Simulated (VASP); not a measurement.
SbC:

```
CELL_PARAMETERS angstrom
0.00000 2.78684 2.78684
2.78684 0.00000 2.78684
2.78684 2.78684 0.00000
ATOMIC_POSITIONS crystal
Sb 0.00000 0.00000 0.00000
C 0.50000 0.50000 0.50000
```

The cell was built by a generator and needn't be a form met in nature.

The cell isn't the ideal one: species swapped into the GeTe type (Fm-3m, No. 225).

| Property | Result |
| --- | --- |
| Program | VASP 6.6.1 |
| Task | relaxation of cell and atoms |
| Functional | PBE |
| Potentials or basis | VASP PAW PBE potentials, release 64 (Sb, C) |
| Cutoff | 600 eV |
| k mesh | 6 × 6 × 6 |
| Occupations | gaussian, width 0.1 eV |
| Spin | no spin polarisation |

At the start: pressure -19.8 GPa; volume 21.64 Å³/atom.

Question: How do energy, volume and symmetry change on relaxing?

Answer: Over 3 steps the energy falls by 650.0 meV/atom and the volume is 14.61 Å³/atom (-32.5 %); space group Fm-3m (No. 225, to 0.05 Å).

The path:
| step | energy change (eV) | largest force (eV/Å) | pressure (GPa) | volume (Å³) |
| --- | --- | --- | --- | --- |
| 1 | 0.0000 | 0.0000 | -19.81 | 43.29 |
| 2 | -1.2940 | 0.0000 | 3.14 | 28.59 |
| 3 | -1.3000 | 0.0000 | -0.03 | 29.23 |

Final structure:
```cif
data_structure
_symmetry_space_group_name_H-M 'P 1'
_symmetry_Int_Tables_number 1
_cell_length_a 3.4575
_cell_length_b 3.4575
_cell_length_c 3.4575
_cell_angle_alpha 60.000
_cell_angle_beta 60.000
_cell_angle_gamma 60.000
_cell_volume 29.23
loop_
_atom_site_label
_atom_site_type_symbol
_atom_site_fract_x
_atom_site_fract_y
_atom_site_fract_z
_atom_site_occupancy
Sb1 Sb 0.00000 0.00000 0.00000 1
C1 C 0.50000 0.50000 0.50000 1
```

Caveat: the volume moved by over 15 % at a fixed basis, so the end points are rough.

Timing: the PBE cell relaxation behind this (2 atoms in its input) took 8.8 s of wall time on one MPI rank of Intel Xeon 6975P-C (Granite Rapids). The command was `mpirun -np 1 vasp_std > vasp.out`. The host was shared, so the time is rough.
